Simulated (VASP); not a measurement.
Method: PBEsol GGA, VASP's PBE PAW potentials (set 64) (plane waves; VASP).

A VASP calculation is set up with these files.

**POSCAR**
```
YN
3.4335110
  0.0000000000   0.7071066887   0.7071066887
  0.7071066887   0.0000000000   0.7071066887
  0.7071066887   0.7071066887   0.0000000000
N Y
1 1
Cart
  0.0000000000   0.0000000000   0.0000000000
  0.7071066887   0.7071066887   0.7071066887
```

**INCAR**
```
SYSTEM  =  YN
PREC  =  Accurate; ENCUT  =  520; LREAL  =  .FALSE.
LASPH  =  .TRUE.; NBANDS  =  36
EDIFF  =  1E-7; NELM  =  100; ALGO  =  Normal
LMAXMIX  =  4
ISMEAR  =  0; SIGMA  =  0.01
GGA  =  PS
LWAVE  =  .FALSE.; LCHARG  =  .FALSE.; NEDOS  =  1001
LOPTICS  =  .TRUE.; CSHIFT  =  0.1
```

### KPOINTS
```
Automatic mesh
0
Gamma
21 21 21
0 0 0
```

POTCAR, in this order: N Y_sv (PBE.64 set). Program: vasp_std.

Output of the run:

### OSZICAR
```
       N       E                     dE             d eps       ncg     rms          rms(c)
DAV:   1     0.765568658036E+02    0.76557E+02   -0.60036E+03 20616   0.443E+02
DAV:   2    -0.187910383297E+02   -0.95348E+02   -0.88678E+02 24988   0.151E+02
DAV:   3    -0.224478056931E+02   -0.36568E+01   -0.35472E+01 29536   0.237E+01
DAV:   4    -0.225098956299E+02   -0.62090E-01   -0.62070E-01 23832   0.282E+00
DAV:   5    -0.225099437494E+02   -0.48120E-04   -0.48119E-04 23904   0.760E-02    0.337E+01
DAV:   6    -0.194320415603E+02    0.30779E+01   -0.85640E-01 25876   0.980E+00    0.371E+01
DAV:   7    -0.191731790706E+02    0.25886E+00   -0.99092E-02 24344   0.209E+00    0.240E+01
DAV:   8    -0.191446919160E+02    0.28487E-01   -0.12641E-01 29164   0.167E+00    0.249E+00
DAV:   9    -0.191315923279E+02    0.13100E-01   -0.28082E-03 24216   0.594E-01    0.630E-01
DAV:  10    -0.191316168031E+02   -0.24475E-04   -0.20758E-03 23884   0.231E-01    0.220E-01
DAV:  11    -0.191315002135E+02    0.11659E-03   -0.58193E-05 24272   0.575E-02    0.444E-02
DAV:  12    -0.191315033318E+02   -0.31183E-05   -0.78295E-06 23968   0.140E-02    0.348E-02
DAV:  13    -0.191315039061E+02   -0.57432E-06   -0.11133E-06 23284   0.545E-03    0.924E-03
DAV:  14    -0.191315038568E+02    0.49343E-07   -0.88948E-08 22244   0.151E-03
   1 F= -.19131504E+02 E0= -.19131504E+02  d E =-.144812E-12
 imaginary and real dielectric function
```

File OUTCAR:
```
------------------------ aborting loop because EDIFF is reached ----------------------------------------
  FORCE on cell =-STRESS in cart. coord.  units (eV):
  Direction    XX          YY          ZZ          XY          YZ          ZX
  --------------------------------------------------------------------------------------
  Total       -0.0173652     -0.0173652     -0.0173652      0.0000000     -0.0000000      0.0000000
  in kB       -0.9720513     -0.9720513     -0.9720513      0.0000000     -0.0000000      0.0000000
  external PRESSURE =      -0.9720513 kB  Pullay stress =       0.0000000 kB
  volume of cell :       28.62
      direct lattice vectors                 reciprocal lattice vectors
     0.000000000  2.427858594  2.427858594    -0.205942801  0.205942801  0.205942801
     2.427858594  0.000000000  2.427858594     0.205942801 -0.205942801  0.205942801
     2.427858594  2.427858594  0.000000000     0.205942801  0.205942801 -0.205942801
 POSITION                                       TOTAL-FORCE (eV/Angst)
 -----------------------------------------------------------------------------------
      0.00000      0.00000      0.00000        -0.000000      0.000000      0.000000
      2.42786      2.42786      2.42786         0.000000     -0.000000     -0.000000
 -----------------------------------------------------------------------------------
    total drift:                                0.000000      0.000000      0.000000
  FREE ENERGIE OF THE ION-ELECTRON SYSTEM (eV)
  ---------------------------------------------------
  free  energy   TOTEN  =       -19.1315038568 eV

  energy  without entropy=      -19.1315038568  energy(sigma->0) =      -19.13150386

 plasma frequency squared (from intraband transitions) (eV^2)
  --------------------------------------------------------------------------------------
       0.000       0.000       0.000
       0.000       0.000       0.000
       0.000       0.000       0.000

 plasma frequency squared (from interband transitions, int dw w eps(2)(w)) (eV^2)
  --------------------------------------------------------------------------------------
     668.893       0.000      -0.000       0.000       0.000      -0.000
      -0.000      -0.000     668.893       0.000      -0.000      -0.000
       0.000       0.000      -0.000       0.000     668.893       0.000
```
(Selected blocks of OUTCAR.)

### OUTCAR
```
 val. band max:        4.1274557566   @ k =   0.0000   0.0000   0.0000

 cond. band min:       4.2116543678   @ k =   0.4762   0.4762   0.0000


 Fermi energy:         4.1701737452

 k-point     1 :       0.0000    0.0000    0.0000
  band No.  band energies     occupation
      1     -36.4746      2.00000
      2     -16.1246      2.00000
      3     -16.1246      2.00000
      4     -16.1246      2.00000
      5      -8.7909      2.00000
      6       4.1275      2.00000
      7       4.1275      2.00000
      8       4.1275      2.00000
      9       7.2536      0.00000
     10       7.2536      0.00000
     11       7.2536      0.00000
     12       8.3900      0.00000
     13       9.3129      0.00000
     14       9.3129      0.00000
     15      14.8909      0.00000
     16      27.9461      0.00000
     17      27.9461      0.00000
     18      27.9461      0.00000
     19      28.7674      0.00000
     20      28.7674      0.00000
     21      28.7674      0.00000
     22      32.5629      0.00000
     23      32.5629      0.00000
     24      32.5629      0.00000
     25      33.9829      0.00000
     26      33.9829      0.00000
     27      37.1442      0.00000
     28      37.7215      0.00000
     29      37.7215      0.00000
     30      37.7215      0.00000
     31      45.8857      0.00000
     32      45.8857      0.00000
     33      50.2203      0.00000
     34      51.5401      0.00000
     35      51.5401      0.00000
     36      51.5401      0.00000

 k-point     2 :       0.0476    0.0000    0.0000
  band No.  band energies     occupation
      1     -36.4717      2.00000
      2     -16.1574      2.00000
      3     -16.1267      2.00000
      4     -16.1267      2.00000
      5      -8.7463      2.00000
      6       3.9626      2.00000
      7       4.0390      2.00000
      8       4.0390      2.00000
      9       7.2768      0.00000
     10       7.3136      0.00000
     11       7.3136      0.00000
     12       8.5330      0.00000
...
```

The dielectric response may not be converged in the k-mesh; for small gaps it tends to come out too large.

The structure comes from a measured YN entry (Fm-3m) of the Crystallography Open Database, whose conditions weren't checked. It was relaxed first.
